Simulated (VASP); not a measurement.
LuZrH2 (a cell with a defect), 4 atoms in the cell. The cell holds a defect, 4 atoms: a = 4.145 Å, b = 3.925 Å, c = 3.949 Å, α = 114.81°, β = 117.75°, γ = 99.10°. The cell was built by a generator and needn't be a form met in nature.

- Program: VASP 6.6.1
- Task: single point
- Functional: PBE
- Potentials or basis: VASP PAW PBE potentials, release 64 (Zr_sv, H, Lu)
- Cutoff: 520 eV
- k mesh: 4 × 5 × 5
- Occupations: fermi-dirac, width 0.05 eV
- Spin: no spin polarisation
- Dipole correction: no
- Further INCAR settings: ALGO = Normal; EDIFF = 1e-06; NBANDS = 28

Potentials or basis: VASP PAW PBE potentials, release 64 (Zr_sv, H, Lu).

Command:

```sh
$ cat potpaw_PBE.64/Zr_sv/POTCAR potpaw_PBE.64/H/POTCAR potpaw_PBE.64/Lu/POTCAR > POTCAR
$ mpirun -np 1 vasp_std > vasp.out
```

Hardware: 1 thread of Intel(R) Xeon(R) Platinum 8259CL CPU @ 2.50GHz (Skylake/Cascade Lake), on a shared host.

Q: How long does it take, and how much memory?

A: It took 56 s on 1 thread of Intel(R) Xeon(R) Platinum 8259CL CPU @ 2.50GHz (Skylake/Cascade Lake) (shared host), peak memory 0.23 GiB. Counts: scf iterations 13, k points 51.
